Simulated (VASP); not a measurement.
Here is a VASP 6.6.1 calculation.

The input INCAR:

```
PREC     = Accurate       # precision mode
ENCUT    = 520            # plane-wave cutoff, eV
EDIFF    = 1E-6           # SCF threshold, eV
ISMEAR   = 0              # smearing method
SIGMA    = 0.1            # smearing width, eV
LREAL    = F              # projectors in reciprocal space
LASPH    = T              # aspherical terms in the spheres
NELM     = 100            # most SCF steps
ALGO     = Fast           # electronic algorithm
ISIF     = 2              # what is computed and relaxed
LWAVE    = F              # write WAVECAR
LCHARG   = F              # write CHGCAR
GGA      = PE             # functional
NBANDS   = 38             # bands
```

Contents of KPOINTS:

```
regular mesh
0
Gamma
  4 4 2
```

Contents of POSCAR:

```
YGe2Au2
1.0
    2.1939130000      3.7502210000     -0.0048710000
   -2.2612800000      3.7891150000      0.0378010000
   -0.0707200000      0.0315090000      7.4476290000
Ge Au Y
2 2 1
Direct
    0.3158567359      0.3371639039      0.8171833486
    0.6646669041      0.6690130623      0.3282169708
    0.3273001231      0.3385922076      0.2506392511
    0.6564311151      0.6841877954      0.7585771919
    0.9904426360      0.0232663453      0.5396670477
```

Potentials or basis: VASP PAW PBE potentials, release 64 (Ge_d, Au, Y_sv).

Launch:

```sh
$ cat potpaw_PBE.64/Ge_d/POTCAR potpaw_PBE.64/Au/POTCAR potpaw_PBE.64/Y_sv/POTCAR > POTCAR
$ mpirun -np 1 vasp_std > vasp.out
```

Question: Predict the pressure.

Answer: -1.6 GPa.

Question: What does it give for the largest force?

Answer: 0.927 eV/Å.

Question: Predict the band gap on the k mesh.

Answer: None (metal or under the smearing width).

Stress tensor (GPa, compression positive):
```
-0.66 -0.01  0.34
-0.01 -1.30  0.03
 0.34  0.03 -2.98
```

Caveat: the k mesh is coarse (spacing up to 0.42 Å⁻¹), so the values aren't converged. The run has no spin-orbit coupling, so splittings on Au are missing.

The PBE single point behind this (5 atoms in its input) needed 3.5 min of wall time on one MPI rank of Intel Xeon 6975P-C (Granite Rapids). The host was shared with other jobs.
